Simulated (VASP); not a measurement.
# TePd (P-6m2) in VASP: a series of runs

Runs on TePd. Level: LDA+U. Tasks: single point.

All numbers are computed with VASP 6.6.1; they aren't measurements. Logs are shortened: lines on timing, memory, paths and dates and some standing lists are left out, and cuts for length are marked.

### Step 1. The crystal as given

Symmetry: P-6m2, No. 187, hexagonal system. Conventional cell: a = 4.035 Å, b = 4.035 Å, c = 3.938 Å, α = 90.00°, β = 90.00°, γ = 120.00°. Pd (site symmetry -6m2) has 6 Te at 3.05 Å as nearest neighbours. Around Te (site symmetry -6m2) lie 6 Pd at 3.05 Å.

Measurements of this composition are mostly on another form, of space group No. 194.

### Step 2. Single point, LDA+U, collinear spin, random start

INCAR reads:

```
SYSTEM = TePd
  PREC = Accurate
  ENCUT = 520
  EDIFF = 1E-7
  ISMEAR = 0
  SIGMA = 0.05
  LREAL = .FALSE.
  LASPH = .TRUE.
  NELM = 100
  ALGO = Fast
  ISIF = 2
  LWAVE = .FALSE.
  LCHARG = .FALSE.
  ISPIN = 2
  MAGMOM = -0.48 0
  LORBIT = 11
  LMAXMIX = 4
  LDAU = .TRUE.
  LDAUTYPE = 2
  LDAUL = 2 -1
  LDAUU = 4 0
  LDAUJ = 0 0
  LDAUPRINT = 1
```

KPOINTS reads:

```
regular mesh
0
G
  5 5 5
  0 0 0
```

POSCAR reads:

```
TePd
1.0
    4.0347723400      0.0000000000      0.0000000000
   -2.0173861700      3.4942153400      0.0000000000
    0.0000000000      0.0000000000      3.9377379000
Pd Te
1 1
Direct
    0.0000000000      0.0000000000      0.0000000000
    0.6666666667      0.3333333333      0.5000000000
```

Potentials or basis: VASP PAW LDA potentials, release 64 (Pd, Te).

On the command line:

```
$ cat potpaw_LDA.64/Pd/POTCAR potpaw_LDA.64/Te/POTCAR > POTCAR
$ mpirun -np 1 vasp_std > vasp.out
```

OUTCAR:

```text
SYSTEM = TePd
   PREC = Accurate
   ENCUT = 520
   EDIFF = 1E-7
   ISMEAR = 0
   LREAL = .FALSE.
   LASPH = .TRUE.
   NELM = 100
   ISIF = 2
   ISPIN = 2
   LORBIT = 11

 ion  position               nearest neighbor table
   1  0.000  0.000  0.000-   2 3.05   2 3.05   2 3.05   2 3.05   2 3.05   2 3.05
   2  0.667  0.333  0.500-   1 3.05   1 3.05   1 3.05   1 3.05   1 3.05   1 3.05

  LATTYP: Found a hexagonal cell.
 ALAT       =     4.0347723400
 C/A-ratio  =     0.9759504547

  Lattice vectors:

 A1 = (   4.0347723400,   0.0000000000,   0.0000000000)
 A2 = (  -2.0173861700,   3.4942153400,   0.0000000000)
 A3 = (   0.0000000000,   0.0000000000,   3.9377379000)

Analysis of symmetry for initial positions (statically):
=====================================================================
 Subroutine PRICEL returns:
 Original cell was already a primitive cell.

 Routine SETGRP: Setting up the symmetry group for a
 hexagonal supercell.

 Subroutine GETGRP returns: Found 12 space group operations
 (whereof 12 operations were pure point group operations)
 out of a pool of 24 trial point group operations.

The static configuration has the point symmetry D_3h.

Analysis of symmetry for dynamics (positions and initial velocities):
=====================================================================
 Subroutine PRICEL returns:
 Original cell was already a primitive cell.

 Routine SETGRP: Setting up the symmetry group for a
 hexagonal supercell.

 Subroutine GETGRP returns: Found 12 space group operations
 (whereof 12 operations were pure point group operations)
 out of a pool of 24 trial point group operations.

The dynamic configuration has the point symmetry D_3h.

Analysis of structural, dynamic, and magnetic symmetry:
=====================================================================
 Subroutine PRICEL returns:
 Original cell was already a primitive cell.

 Routine SETGRP: Setting up the symmetry group for a
 hexagonal supercell.

 Subroutine GETGRP returns: Found 12 space group operations
 (whereof 12 operations were pure point group operations)
 out of a pool of 24 trial point group operations.

The overall configuration has the point symmetry D_3h.

 Subroutine INISYM returns: Found 12 space group operations
 (whereof 12 operations are pure point group operations),
 and found     1 'primitive' translations

----------------------------------------------------------------------------------------

                                     Primitive cell

  volume of cell :      55.5157

  direct lattice vectors                    reciprocal lattice vectors
     4.034772340  0.000000000  0.000000000     0.247845458  0.143093642  0.000000000
    -2.017386170  3.494215340  0.000000000     0.000000000  0.286187285  0.000000000
     0.000000000  0.000000000  3.937737900     0.000000000  0.000000000  0.253952910

  length of vectors
     4.034772340  4.034772336  3.937737900     0.286187284  0.286187285  0.253952910

  position of ions in fractional coordinates (direct lattice)
     0.000000000  0.000000000  0.000000000
     0.666666667  0.333333333  0.500000000

  ion indices of the primitive-cell ions
   primitive index   ion index
                 1           1
                 2           2

----------------------------------------------------------------------------------------

 KPOINTS: regular mesh

Automatic generation of k-mesh.
 Grid dimensions read from file:
 generate k-points for:    5    5    5

 Generating k-lattice:

  Cartesian coordinates                     Fractional coordinates (reciprocal lattice)
     0.049569092  0.028618728  0.000000000     0.200000000  0.000000000  0.000000000
     0.000000000  0.057237457  0.000000000     0.000000000  0.200000000  0.000000000
     0.000000000  0.000000000  0.050790582     0.000000000  0.000000000  0.200000000

  Length of vectors
     0.057237457  0.057237457  0.050790582

  Shift w.r.t. Gamma in fractional coordinates (k-lattice)
     0.000000000  0.000000000  0.000000000

 Subroutine IBZKPT returns following result:
 ===========================================

 Found     15 irreducible k-points:

 Following reciprocal coordinates:
            Coordinates               Weight
  0.000000  0.000000  0.000000      1.000000
  0.200000 -0.000000  0.000000      6.000000
  0.400000 -0.000000  0.000000      6.000000
  0.200000  0.200000  0.000000      6.000000
  0.400000  0.200000  0.000000      6.000000
  0.000000  0.000000  0.200000      2.000000
  0.200000 -0.000000  0.200000     12.000000
[... 35 lines left out ...]
   TEBEG  =    0.0;   TEEND  =   0.0 temperature during run
   PSTRESS=    0.0 pullay stress
   NELECT =      16.0000    total number of electrons
   NUPDOWN=      -1.0000    fix difference up-down
   EMIN   =  10.00;   EMAX   =-10.00  energy-range for DOS
   EFERMI =   0.00;   METHOD = LEGACY
   ISMEAR =     0;   SIGMA  =   0.05  broadening in eV -4-tet -1-fermi 0-gaus
   EFERMI_NEDOS =   21; number of points for ismear=-14 and -15
   IALGO  =     68    algorithm
   IMIX   =      4    mixing-type and parameters
     AMIX     =   0.40;   BMIX     =  1.00
     AMIX_MAG =   1.60;   BMIX_MAG =  1.00
  volume/ion in A,a.u.               =      27.76       187.32
  Fermi-wavevector in a.u.,A,eV,Ry     =   1.081375  2.043502 15.910270  1.169372
  Thomas-Fermi vector in A             =   2.217390
   LORBIT       =     11    0 simple, 1 ext, 2 COOP (PROOUT), +10 PAW based schemes
 LDA+U is selected, type is set to LDAUTYPE =  2
   angular momentum for each species LDAUL =     2   -1
   U (eV)           for each species LDAUU =   4.0  0.0
   J (eV)           for each species LDAUJ =   0.0  0.0
   GGA     = CA    functional components
   LHFCALC =     F    Hartree Fock is set to
   AEXX    =    0.0000 exact exchange contribution
   IVDW    =     0    specifies the selected vdW correction
   LEPSILON=     F    determine dielectric tensor
   LRPA    =     F    only Hartree local field effects (RPA)
 spin polarized calculation
 RMM-DIIS sequential band-by-band and
 Gauss-broadening in eV      SIGMA  =   0.05
  energy-cutoff  :      520.00
  volume of cell :       55.52
 maximum number of plane-waves:      1521
 NGX is ok and might be reduce to    30
   NGX = 15   NGY = 15   NGZ = 15

 number of electron      16.0000004 magnetization       0.0034196

atom =   1  type =  1  l = 2

 onsite density matrix

spin component  1

  0.9260  0.0000  0.0000 -0.0000 -0.0000
  0.0000  0.8471  0.0000 -0.0000  0.0000
  0.0000  0.0000  0.9529  0.0000 -0.0000
 -0.0000 -0.0000  0.0000  0.8471 -0.0000
 -0.0000  0.0000 -0.0000 -0.0000  0.9260

spin component  2

  0.9260  0.0000  0.0000 -0.0000 -0.0000
  0.0000  0.8472  0.0000 -0.0000  0.0000
  0.0000  0.0000  0.9529  0.0000 -0.0000
 -0.0000 -0.0000  0.0000  0.8472 -0.0000
 -0.0000  0.0000 -0.0000 -0.0000  0.9260

 occupancies and eigenvectors

  o =  0.8471  v =  0.0000  1.0000 -0.0000  0.0000 -0.0000  0.0000  0.0000  0.0000  0.0000  0.0000      0.0000  0.0000  0.0000  0.0000  0.0000  0.0000  0.0000  0.0000  0.0000  0.0000
  o =  0.8471  v =  0.0000  0.0000 -0.0000 -1.0000  0.0000  0.0000  0.0000  0.0000  0.0000  0.0000      0.0000  0.0000  0.0000  0.0000  0.0000  0.0000  0.0000  0.0000  0.0000  0.0000
  o =  0.8472  v =  0.0000  0.0000  0.0000  0.0000  0.0000  0.0000  1.0000 -0.0000 -0.0000 -0.0000      0.0000  0.0000  0.0000  0.0000  0.0000  0.0000  0.0000  0.0000  0.0000  0.0000
  o =  0.8472  v =  0.0000  0.0000  0.0000  0.0000  0.0000  0.0000 -0.0000  0.0000 -1.0000 -0.0000      0.0000  0.0000  0.0000  0.0000  0.0000  0.0000  0.0000  0.0000  0.0000  0.0000
  o =  0.9260  v =  0.0000  0.0000  0.0000  0.0000  1.0000  0.0000  0.0000  0.0000  0.0000  0.0000      0.0000  0.0000  0.0000  0.0000  0.0000  0.0000  0.0000  0.0000  0.0000  0.0000
  o =  0.9260  v =  1.0000  0.0000  0.0000  0.0000  0.0000  0.0000  0.0000  0.0000  0.0000  0.0000      0.0000  0.0000  0.0000  0.0000  0.0000  0.0000  0.0000  0.0000  0.0000  0.0000
  o =  0.9260  v =  0.0000  0.0000  0.0000  0.0000  0.0000  0.0000  0.0000  0.0000 -0.0000  1.0000      0.0000  0.0000  0.0000  0.0000  0.0000  0.0000  0.0000  0.0000  0.0000  0.0000
  o =  0.9260  v =  0.0000  0.0000  0.0000  0.0000  0.0000  1.0000  0.0000  0.0000  0.0000  0.0000      0.0000  0.0000  0.0000  0.0000  0.0000  0.0000  0.0000  0.0000  0.0000  0.0000
  o =  0.9529  v =  0.0000  0.0000  1.0000 -0.0000 -0.0000  0.0000  0.0000  0.0000  0.0000  0.0000      0.0000  0.0000  0.0000  0.0000  0.0000  0.0000  0.0000  0.0000  0.0000  0.0000
  o =  0.9529  v =  0.0000  0.0000  0.0000  0.0000  0.0000  0.0000  0.0000  1.0000  0.0000 -0.0000      0.0000  0.0000  0.0000  0.0000  0.0000  0.0000  0.0000  0.0000  0.0000  0.0000

 number of electron      16.0000004 magnetization      -0.0001479

 Free energy of the ion-electron system (eV)
  ---------------------------------------------------
  ext. energy  EPLUGINS =         0.00000000
  ---------------------------------------------------
  free energy    TOTEN  =        -7.49269981 eV

  energy without entropy =       -7.48864122  energy(sigma->0) =       -7.49067051

 E-fermi :   4.8756     XC(G=0): -10.0538

 val. band max:        4.8522491155   @ k =   0.2000   0.2000   0.2000
 cond. band min:       4.9119542045   @ k =   0.4000  -0.0000   0.2000
 fundamental gap:      0.0597050890
 Fermi energy:         4.8755759670

 spin component 1

 k-point     1 :       0.0000    0.0000    0.0000
  band No.  band energies     occupation
      1      -6.7381      1.00000
      2       1.8750      1.00000
      3       1.9609      1.00000
      4       1.9609      1.00000
      5       2.7940      1.00000
      6       2.7940      1.00000
      7       4.1327      1.00000
      8       5.7492      0.00000
      9       5.7492      0.00000
     10       6.9351      0.00000
     11      11.2522      0.00000
     12      11.9694      0.00000
[... 196 lines left out ...]
 k-point    15 :       0.4000    0.2000    0.4000
  band No.  band energies     occupation
      1      -5.4755      1.00000
      2       0.9230      1.00000
      3       1.1409      1.00000
      4       1.9517      1.00000
      5       2.6177      1.00000
      6       2.8413      1.00000
      7       3.3485      1.00000
      8       4.0592      1.00000
      9       5.2644      0.00000
     10       7.0166      0.00000
     11       9.2781      0.00000
     12      11.9822      0.00000
 Fermi energy:         4.8755759670

 spin component 2

 k-point     1 :       0.0000    0.0000    0.0000
  band No.  band energies     occupation
      1      -6.7381      1.00000
      2       1.8749      1.00000
      3       1.9609      1.00000
      4       1.9609      1.00000
      5       2.7938      1.00000
      6       2.7938      1.00000
      7       4.1327      1.00000
      8       5.7492      0.00000
      9       5.7492      0.00000
     10       6.9351      0.00000
     11      11.2522      0.00000
     12      11.9694      0.00000
[... 196 lines left out ...]
 k-point    15 :       0.4000    0.2000    0.4000
  band No.  band energies     occupation
      1      -5.4756      1.00000
      2       0.9229      1.00000
      3       1.1409      1.00000
      4       1.9516      1.00000
      5       2.6176      1.00000
      6       2.8412      1.00000
      7       3.3484      1.00000
      8       4.0592      1.00000
      9       5.2643      0.00000
     10       7.0165      0.00000
     11       9.2781      0.00000
     12      11.9821      0.00000

------------------------ aborting loop because EDIFF is reached ----------------------------------------

  FORCE on cell =-STRESS in cart. coord.  units (eV):
  Direction    XX          YY          ZZ          XY          YZ          ZX
  --------------------------------------------------------------------------------------
  -------------------------------------------------------------------------------------
  Total       -5.1126762     -5.1126762     -7.0904265      0.0000000     -0.0000000      0.0000000
  in kB     -147.5514093   -147.5514089   -204.6291192      0.0000000     -0.0000000      0.0000000
  external PRESSURE =    -166.5773124 kB  Pullay stress =       0.0000000 kB

 VOLUME and BASIS-vectors are now :
 -----------------------------------------------------------------------------
  energy-cutoff  :      520.00
  volume of cell :       55.52
      direct lattice vectors                 reciprocal lattice vectors
     4.034772340  0.000000000  0.000000000     0.247845458  0.143093642  0.000000000
    -2.017386170  3.494215340  0.000000000     0.000000000  0.286187285  0.000000000
     0.000000000  0.000000000  3.937737900     0.000000000  0.000000000  0.253952910

 POSITION                                       TOTAL-FORCE (eV/Angst)
 -----------------------------------------------------------------------------------
      0.00000      0.00000      0.00000         0.000000      0.000000      0.000000
      2.01739      1.16474      1.96887        -0.000000      0.000000      0.000000
 -----------------------------------------------------------------------------------
    total drift:                               -0.000000      0.000000      0.000000

  FREE ENERGIE OF THE ION-ELECTRON SYSTEM (eV)
  ---------------------------------------------------
  free  energy   TOTEN  =        -7.4926998073 eV

  energy  without entropy=       -7.4886412168  energy(sigma->0) =       -7.49067051

 total charge

# of ion       s       p       d       tot
------------------------------------------
    1        0.279   0.195   8.950   9.424
    2        1.429   1.712   0.033   3.174
--------------------------------------------------
tot          1.708   1.907   8.983  12.598

 magnetization (x)

# of ion       s       p       d       tot
------------------------------------------
    1       -0.000  -0.000  -0.000  -0.000
    2       -0.000  -0.000  -0.000  -0.000
--------------------------------------------------
tot         -0.000  -0.000  -0.000  -0.000
```

Run time: 18 s. Hardware: 1 thread of Intel Xeon Platinum 8375C at 2.90GHz (Ice Lake), shared host; peak memory 0.16 GiB.

What came out:

* Free energy: -7.4927 eV
* Pressure: -16.7 GPa
* Band gap on the k mesh: none (metal or under the smearing width)
* Net moment: 0.00 μB per cell
* Valence electrons inside the program's atomic spheres: Pd 9.42; Te 3.17

Stress tensor (GPa, compression positive):
```
-14.76   0.00   0.00
  0.00 -14.76   0.00
  0.00   0.00 -20.46
```

Eigenvalues of the final occupation matrices:
```tsv
site	spin	trace	eigenvalues
site 1 d	1	4.50	0.85 0.85 0.93 0.93 0.95
site 1 d	2	4.50	0.85 0.85 0.93 0.93 0.95
```

Caveat: the U is typed as a test and isn't derived for this compound. Spin-orbit coupling is left out, which matters for the levels of Te.

### Step 3. Single point, LDA+U, collinear spin, ferromagnetic start

INCAR reads:

```
SYSTEM = TePd
  ALGO = Normal
  EDIFF = 1E-7
  ENCUT = 520
  ISIF = 2
  ISMEAR = 0
  ISPIN = 2
  LASPH = .TRUE.
  LCHARG = .FALSE.
  LDAU = .TRUE.
  LDAUJ = 0 0
  LDAUL = 2 -1
  LDAUPRINT = 1
  LDAUTYPE = 2
  LDAUU = 4 0
  LMAXMIX = 4
  LORBIT = 11
  LREAL = .FALSE.
  LWAVE = .FALSE.
  MAGMOM = 0.5 0
  NELM = 100
  NUPDOWN = 3
  PREC = Accurate
  SIGMA = 0.05
```

KPOINTS reads:

```
k-points
0
G
  5 5 5
  0 0 0
```

POSCAR is that of step 2.

Potentials or basis: VASP PAW LDA potentials, release 64 (Pd, Te).

On the command line:

```
$ cat potpaw_LDA.64/Pd/POTCAR potpaw_LDA.64/Te/POTCAR > POTCAR
$ mpirun -np 1 vasp_std > vasp.out
```

It took 18 s on 1 thread of Intel Xeon Platinum 8375C at 2.90GHz (Ice Lake), shared host; peak memory 0.16 GiB.

It converged, with:

```
Free energy                                           : -4.6187 eV
Pressure                                              : -7.9 GPa
Net moment                                            : 3.00 μB per cell
Site moments                                          : Pd +1.27; Te +0.87 μB
Valence electrons inside the program's atomic spheres : Pd 9.28; Te 3.22
```

Stress tensor (GPa, compression positive):
```
-7.36  0.00  0.00
 0.00 -7.36  0.00
 0.00  0.00 -8.91
```

Eigenvalues of the final occupation matrices:
```
    site  spin  trace               eigenvalues
site 1 d     1   4.84  0.96 0.96 0.96 0.98 0.98
site 1 d     2   3.86  0.64 0.64 0.84 0.84 0.90
```

Caveat: the moment is held away from its start; the total moment is fixed, so each spin has its own Fermi level; the U is typed as a test and isn't derived for this compound.
